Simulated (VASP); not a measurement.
# Li2Sb in VASP: further runs

Runs on Li2Sb. Level: PBEsol. Tasks: single point, relaxation of cell and atoms.

All numbers are computed with VASP 6.6.1; they aren't measurements. Logs are shortened: lines on timing, memory, paths and dates and some standing lists are left out, and cuts for length are marked.

**1. The cell of the first run**

The structure is hexagonal, space group P6_3/mmc (No. 194). The conventional cell has a = 4.658 Å, b = 4.658 Å, c = 5.905 Å, α = 90.00°, β = 90.00°, γ = 120.00°. Li (site symmetry -6m2) has 5 Sb at 2.69 to 2.95 Å and 6 Li at 3.07 Å within 3.5 Å. Li (site symmetry -3m) has 8 Li at 2.95 to 3.07 Å and 6 Sb at 3.07 Å within 3.9 Å. Sb (site symmetry -6m2) has 11 Li at 2.69 to 3.07 Å within 3.5 Å.

**2. Single point, PBEsol**

Contents of INCAR:

```
PREC = Accurate
ENCUT = 520
EDIFF = 1E-7
ISMEAR = 1
SIGMA = 0.0415
LREAL = False
LASPH = True
NELM = 80
ALGO = Normal
ISIF = 2
LWAVE = False
LCHARG = False
GGA = PS
NBANDS = 20
```

Contents of KPOINTS:

```
regular mesh
0
Gamma
  7 7 5
```

Contents of POSCAR:

```
Li2Sb
1.0
    4.6579633862      0.0000000000      0.0000000000
   -2.3289816931      4.0339146223      0.0000000000
    0.0000000000      0.0000000000      5.9051425319
Li Sb
4 2
Direct
    0.3333333333      0.6666666667      0.7500000000
    0.6666666667      0.3333333333      0.2500000000
    0.0000000000      0.0000000000      0.0000000000
    0.0000000000      0.0000000000      0.5000000000
    0.3333333333      0.6666666667      0.2500000000
    0.6666666667      0.3333333333      0.7500000000
```

Potentials or basis: VASP PAW PBE potentials, release 64 (Li_sv, Sb).

Started as:

```
> cat potpaw_PBE.64/Li_sv/POTCAR potpaw_PBE.64/Sb/POTCAR > POTCAR
> mpirun -np 1 vasp_std > vasp.out
```

OUTCAR:

```text
PREC = Accurate
   ENCUT = 520
   EDIFF = 1E-7
   ISMEAR = 1
   LREAL = False
   LASPH = True
   NELM = 80
   ISIF = 2
   GGA = PS

 ion  position               nearest neighbor table
   1  0.333  0.667  0.750-   6 2.69   6 2.69   6 2.69   5 2.95   5 2.95
   2  0.667  0.333  0.250-   5 2.69   5 2.69   5 2.69   6 2.95   6 2.95
   3  0.000  0.000  0.000-   5 3.07   6 3.07   5 3.07   6 3.07   6 3.07   5 3.07
   4  0.000  0.000  0.500-   5 3.07   6 3.07   5 3.07   6 3.07   6 3.07   5 3.07
   5  0.333  0.667  0.250-   2 2.69   2 2.69   2 2.69   1 2.95   1 2.95   3 3.07   4 3.07   4 3.07
                             3 3.07   4 3.07   3 3.07
   6  0.667  0.333  0.750-   1 2.69   1 2.69   1 2.69   2 2.95   2 2.95   3 3.07   4 3.07   3 3.07
                             4 3.07   3 3.07   4 3.07

  LATTYP: Found a hexagonal cell.
 ALAT       =     4.6579633862
 C/A-ratio  =     1.2677520286

  Lattice vectors:

 A1 = (   4.6579633862,   0.0000000000,   0.0000000000)
 A2 = (  -2.3289816931,   4.0339146223,   0.0000000000)
 A3 = (   0.0000000000,   0.0000000000,   5.9051425319)

Analysis of symmetry for initial positions (statically):
=====================================================================
 Subroutine PRICEL returns:
 Original cell was already a primitive cell.

 Routine SETGRP: Setting up the symmetry group for a
 hexagonal supercell.

 Subroutine GETGRP returns: Found 24 space group operations
 (whereof 12 operations were pure point group operations)
 out of a pool of 24 trial point group operations.

The static configuration has the point symmetry D_3d.
 The point group associated with its full space group is D_6h.

Analysis of symmetry for dynamics (positions and initial velocities):
=====================================================================
 Subroutine PRICEL returns:
 Original cell was already a primitive cell.

 Routine SETGRP: Setting up the symmetry group for a
 hexagonal supercell.

 Subroutine GETGRP returns: Found 24 space group operations
 (whereof 12 operations were pure point group operations)
 out of a pool of 24 trial point group operations.

The dynamic configuration has the point symmetry D_3d.
 The point group associated with its full space group is D_6h.

 Subroutine INISYM returns: Found 24 space group operations
 (whereof 12 operations are pure point group operations),
 and found     1 'primitive' translations

----------------------------------------------------------------------------------------

                                     Primitive cell

  volume of cell :     110.9566

  direct lattice vectors                    reciprocal lattice vectors
     4.657963386  0.000000000  0.000000000     0.214686101  0.123949078  0.000000000
    -2.328981693  4.033914622  0.000000000     0.000000000  0.247898157  0.000000000
     0.000000000  0.000000000  5.905142532     0.000000000  0.000000000  0.169343923

  length of vectors
     4.657963386  4.657963386  5.905142532     0.247898157  0.247898157  0.169343923

  position of ions in fractional coordinates (direct lattice)
     0.333333333  0.666666667  0.750000000
     0.666666667  0.333333333  0.250000000
     0.000000000  0.000000000  0.000000000
     0.000000000  0.000000000  0.500000000
     0.333333333  0.666666667  0.250000000
     0.666666667  0.333333333  0.750000000

  ion indices of the primitive-cell ions
   primitive index   ion index
                 1           1
                 2           2
                 3           3
                 4           4
                 5           5
                 6           6

----------------------------------------------------------------------------------------

 KPOINTS: regular mesh

Automatic generation of k-mesh.
 Grid dimensions read from file:
 generate k-points for:    7    7    5

 Generating k-lattice:

  Cartesian coordinates                     Fractional coordinates (reciprocal lattice)
     0.030669443  0.017707011  0.000000000     0.142857143  0.000000000  0.000000000
     0.000000000  0.035414022  0.000000000     0.000000000  0.142857143  0.000000000
     0.000000000  0.000000000  0.033868785     0.000000000  0.000000000  0.200000000

  Length of vectors
     0.035414022  0.035414022  0.033868785

  Shift w.r.t. Gamma in fractional coordinates (k-lattice)
     0.000000000  0.000000000  0.000000000

 Subroutine IBZKPT returns following result:
 ===========================================

 Found     24 irreducible k-points:

 Following reciprocal coordinates:
            Coordinates               Weight
  0.000000  0.000000  0.000000      1.000000
  0.142857  0.000000  0.000000      6.000000
  0.285714  0.000000  0.000000      6.000000
  0.428571  0.000000  0.000000      6.000000
  0.142857  0.142857  0.000000      6.000000
  0.285714  0.142857  0.000000     12.000000
[... 16 lines left out ...]
  0.428571  0.142857  0.400000     12.000000
  0.285714  0.285714  0.400000     12.000000
   k-points           NKPTS =     24   k-points in BZ     NKDIM =     24   number of bands    NBANDS=     20
   number of dos      NEDOS =    301   number of ions     NIONS =      6
   total plane-waves  NPLWV =  62208
   dimension x,y,z NGX =    36 NGY =   36 NGZ =   48
   dimension x,y,z NGXF=    72 NGYF=   72 NGZF=   96
   ions per type =               4   2
   NGX,Y,Z   is equivalent  to a cutoff of  12.85, 12.85, 13.51 a.u.
   NGXF,Y,Z  is equivalent  to a cutoff of  25.70, 25.70, 27.03 a.u.
 SYSTEM =  unknown system
   PREC   = accura    normal or accurate (medium, high low for compatibility)
   ISTART =      0    job   : 0-new  1-cont  2-samecut
   ICHARG =      2    charge: 1-file 2-atom 10-const
   ISPIN  =      1    spin polarized calculation?
   LNONCOLLINEAR =      F non collinear calculations
   LSORBIT =      F    spin-orbit coupling
   LASPH  =      T    aspherical Exc in radial PAW
   ENCUT  =  520.0 eV  38.22 Ry    6.18 a.u.   8.66  8.66 10.98*2*pi/ulx,y,z
   NELM   =     80;   NELMIN=  2; NELMDL= -5     # of ELM steps
   EDIFF  = 0.1E-06   stopping-criterion for ELM
   LREAL  =      F    real-space projection
   EDIFFG = 0.1E-05   stopping-criterion for IOM
   NSW    =      0    number of steps for IOM
   IBRION =     -1    ionic relax: 0-MD 1-quasi-New 2-CG
   NFREE  =      0    steps in history (QN), initial steepest desc. (CG)
   ISIF   =      2    stress and relaxation
   ISYM   =      2    0-nonsym 1-usesym 2-fastsym
   POTIM  = 0.5000    time-step for ionic-motion
   TEBEG  =    0.0;   TEEND  =   0.0 temperature during run
   PSTRESS=    0.0 pullay stress
   NELECT =      22.0000    total number of electrons
   NUPDOWN=      -1.0000    fix difference up-down
   EMIN   =  10.00;   EMAX   =-10.00  energy-range for DOS
   EFERMI =   0.00;   METHOD = LEGACY
   ISMEAR =     1;   SIGMA  =   0.04  broadening in eV -4-tet -1-fermi 0-gaus
   EFERMI_NEDOS =   21; number of points for ismear=-14 and -15
   IALGO  =     38    algorithm
   IMIX   =      4    mixing-type and parameters
     AMIX     =   0.40;   BMIX     =  1.00
     AMIX_MAG =   1.60;   BMIX_MAG =  1.00
  volume/ion in A,a.u.               =      18.49       124.80
  Fermi-wavevector in a.u.,A,eV,Ry     =   0.954622  1.803974 12.399027  0.911303
  Thomas-Fermi vector in A             =   2.083385
   LORBIT       =      0    0 simple, 1 ext, 2 COOP (PROOUT), +10 PAW based schemes
   GGA     = PS    functional components
   LHFCALC =     F    Hartree Fock is set to
   AEXX    =    0.0000 exact exchange contribution
   IVDW    =     0    specifies the selected vdW correction
   LEPSILON=     F    determine dielectric tensor
   LRPA    =     F    only Hartree local field effects (RPA)
 non-spin polarized calculation
 Methfessel and Paxton  Order N= 1 SIGMA  =   0.04
  energy-cutoff  :      520.00
  volume of cell :      110.96
 maximum number of plane-waves:      3011
 NGX is ok and might be reduce to    36
   NGX = 17   NGY = 17   NGZ = 21

 number of electron      21.9999982 magnetization

 Free energy of the ion-electron system (eV)
  ---------------------------------------------------
  ext. energy  EPLUGINS =         0.00000000
  ---------------------------------------------------
  free energy    TOTEN  =       -20.03588919 eV

  energy without entropy =      -20.03636207  energy(sigma->0) =      -20.03604682

 E-fermi :   4.4654     XC(G=0):  -9.0323

 val. band max:        4.4492797490   @ k =   0.0000   0.0000   0.2000
 cond. band min:       4.4933571990   @ k =   0.4286   0.1429   0.4000
 fundamental gap:      0.0440774500
 Fermi energy:         4.4653761095

 k-point     1 :       0.0000    0.0000    0.0000
  band No.  band energies     occupation
      1     -41.0742      2.00000
      2     -41.0642      2.00000
      3     -40.7021      2.00000
      4     -40.7011      2.00000
      5      -5.4009      2.00000
      6      -3.4471      2.00000
[... 12 lines left out ...]
     19      10.3036      0.00000
     20      10.3036      0.00000

 k-point     2 :       0.1429    0.0000    0.0000
  band No.  band energies     occupation
      1     -41.0742      2.00000
      2     -41.0642      2.00000
      3     -40.7021      2.00000
      4     -40.7012      2.00000
      5      -5.2953      2.00000
      6      -3.4630      2.00000
[... 12 lines left out ...]
     19       9.9814      0.00000
     20      10.5573      0.00000
[... 465 lines left out ...]
      3     -40.7016      2.00000
      4     -40.7016      2.00000
      5      -4.2643      2.00000
      6      -4.0858      2.00000
[... 12 lines left out ...]
     19      11.3458      0.00000
     20      12.0185      0.00000

 k-point    24 :       0.2857    0.2857    0.4000
  band No.  band energies     occupation
      1     -41.0705      2.00000
      2     -41.0675      2.00000
      3     -40.7016      2.00000
      4     -40.7015      2.00000
      5      -4.2192      2.00000
      6      -4.0871      2.00000
[... 12 lines left out ...]
     19      10.5143      0.00000
     20      11.7911      0.00000

------------------------ aborting loop because EDIFF is reached ----------------------------------------

  FORCE on cell =-STRESS in cart. coord.  units (eV):
  Direction    XX          YY          ZZ          XY          YZ          ZX
  --------------------------------------------------------------------------------------
  -------------------------------------------------------------------------------------
  Total        0.0830995      0.0830995      0.0041997      0.0000000      0.0000000      0.0000000
  in kB        1.1999293      1.1999293      0.0606427      0.0000000      0.0000000      0.0000000
  external PRESSURE =       0.8201671 kB  Pullay stress =       0.0000000 kB

 VOLUME and BASIS-vectors are now :
 -----------------------------------------------------------------------------
  energy-cutoff  :      520.00
  volume of cell :      110.96
      direct lattice vectors                 reciprocal lattice vectors
     4.657963386  0.000000000  0.000000000     0.214686101  0.123949078  0.000000000
    -2.328981693  4.033914622  0.000000000     0.000000000  0.247898157  0.000000000
     0.000000000  0.000000000  5.905142532     0.000000000  0.000000000  0.169343923

 POSITION                                       TOTAL-FORCE (eV/Angst)
 -----------------------------------------------------------------------------------
     -0.00000      2.68928      4.42886        -0.000000     -0.000000      0.000000
      2.32898      1.34464      1.47629        -0.000000      0.000000      0.000000
      0.00000      0.00000      0.00000        -0.000000      0.000000      0.000000
      0.00000      0.00000      2.95257        -0.000000      0.000000      0.000000
     -0.00000      2.68928      1.47629        -0.000000      0.000000      0.000000
      2.32898      1.34464      4.42886         0.000000     -0.000000      0.000000
 -----------------------------------------------------------------------------------
    total drift:                               -0.000000      0.000000      0.000000

  FREE ENERGIE OF THE ION-ELECTRON SYSTEM (eV)
  ---------------------------------------------------
  free  energy   TOTEN  =       -20.0358891893 eV

  energy  without entropy=      -20.0363620747  energy(sigma->0) =      -20.03604682
```

It took 27 s on 1 thread of AMD EPYC 9R45 (Zen 5), shared host; peak memory 0.22 GiB.

What came out:

```
Free energy            : -20.0359 eV
Band gap on the k mesh : zero (bands 11 and 12 overlap by 1.91 eV)
```

Levels at points of the mesh, in eV from the Fermi level:
```tsv
k point	band 7	band 8	band 9	band 10	band 11	band 12	band 13	band 14	band 15	band 16
(0.00, 0.00, 0.00)	-3.72	-1.08	-1.08	0.03	0.03	1.70	2.18	3.10	3.10	3.49
```

Caveat: the cutoff is under 1.25 times the usual one of these potentials, so pressure, stress and relaxed cells hold a basis-set (Pulay) error; the PAW data sets were made with another functional, which shifts forces and pressure a little; spin-orbit coupling is left out, which moves the levels of the heavy elements.

**3. Relaxation of cell and atoms, PBEsol**

This run uses another cell than the first one, of 16.64 Å³/atom.

Contents of INCAR:

```
PREC     = Accurate       # precision mode
ENCUT    = 600            # plane-wave cutoff, eV
EDIFF    = 1E-6           # SCF threshold, eV
ISMEAR   = 1              # smearing method
SIGMA    = 0.0415         # smearing width, eV
LREAL    = False          # projectors in reciprocal space
LASPH    = True           # aspherical terms in the spheres
NELM     = 80             # most SCF steps
ALGO     = Normal         # electronic algorithm
ISIF     = 3              # what is computed and relaxed
LWAVE    = False          # write WAVECAR
LCHARG   = False          # write CHGCAR
GGA      = PS             # functional
IBRION   = 2              # ionic algorithm
NSW      = 80             # ionic steps
EDIFFG   = -0.01          # ionic threshold
```

KPOINTS is that of step 2.

Contents of POSCAR:

```
Li2Sb
1.0
    4.5482820000      0.0000000000      0.0000000000
   -2.2741410000      3.9389320000      0.0000000000
    0.0000000000      0.0000000000      5.5717190000
Li Sb
4 2
Direct
    0.3333000000      0.6667000000      0.7500000000
    0.6666000000      0.3333000000      0.2500000000
    0.0000000000      0.0000000000      0.0000000000
    0.0000000000      0.0000000000      0.5000000000
    0.3333000000      0.6667000000      0.2500000000
    0.6666000000      0.3333000000      0.7500000000
```

Potentials or basis: VASP PAW PBE potentials, release 64 (Li_sv, Sb).

Started as:

```
> cat potpaw_PBE.64/Li_sv/POTCAR potpaw_PBE.64/Sb/POTCAR > POTCAR
> mpirun -np 1 vasp_std > vasp.out
```

Run time: 2.5 min. Hardware: 1 thread of AMD EPYC 9R45 (Zen 5), shared host; peak memory 0.26 GiB.

The run converged. Its results:

```
Free energy                           : -20.0304 eV
Relaxed volume                        : 18.49 Å³/atom
Relaxed cell                          : a = 4.660 Å, b = 4.660 Å, c = 5.900 Å, α = 90.00°, β = 90.00°, γ = 120.00°
Space group after relaxing (to 0.1 Å) : P6_3/mmc (No. 194)
Energy gained by relaxing             : 27.4 meV/atom
Ionic steps                           : 9
Pressure after relaxing               : 0.1 GPa
Band gap on the k mesh                : zero (bands 11 and 12 overlap by 1.91 eV)
```

The path:
| step | energy change (eV) | largest force (eV/Å) | pressure (GPa) | volume (Å³) |
| --- | --- | --- | --- | --- |
| 1 | 0.0000 | 0.0011 | 4.54 | 99.82 |
| 2 | -0.1392 | 0.0005 | 1.46 | 106.78 |
| 3 | -0.1612 | 0.0002 | -0.46 | 112.63 |
| 4 | -0.1626 | 0.0003 | -0.13 | 111.53 |
| 5 | -0.1625 | 0.0003 | -0.06 | 111.29 |
| 6 | -0.1641 | 0.0002 | 0.01 | 111.12 |
| 7 | -0.1646 | 0.0002 | 0.07 | 110.99 |
| 8 | -0.1646 | 0.0002 | 0.06 | 110.98 |
| 9 | -0.1646 | 0.0002 | 0.07 | 110.97 |

Final structure:
```
CELL_PARAMETERS angstrom
4.66039 0.00000 0.00000
-2.33020 4.03611 0.00000
0.00000 0.00000 5.89950
ATOMIC_POSITIONS crystal
Li 0.33329 0.66667 0.75000
Li 0.66662 0.33333 0.25000
Li 0.99999 0.00000 0.00000
Li 0.99999 0.00000 0.50000
Sb 0.33330 0.66667 0.25000
Sb 0.66662 0.33333 0.75000
```

Levels at points of the mesh, in eV from the Fermi level:
| k point | band 7 | band 8 | band 9 | band 10 | band 11 | band 12 | band 13 | band 14 | band 15 |
| --- | --- | --- | --- | --- | --- | --- | --- | --- | --- |
| (0.00, 0.00, 0.00) | -3.72 | -1.09 | -1.09 | 0.03 | 0.03 | 1.70 | 2.18 | 3.10 | 3.10 |

Caveat: the cutoff is under 1.25 times the usual one of these potentials, so pressure, stress and relaxed cells hold a basis-set (Pulay) error; the PAW data sets were made with another functional, which shifts forces and pressure a little; spin-orbit coupling is left out, which moves the levels of the heavy elements.

The gap in the log of VASP goes by the Fermi energy; the results here count the filled bands.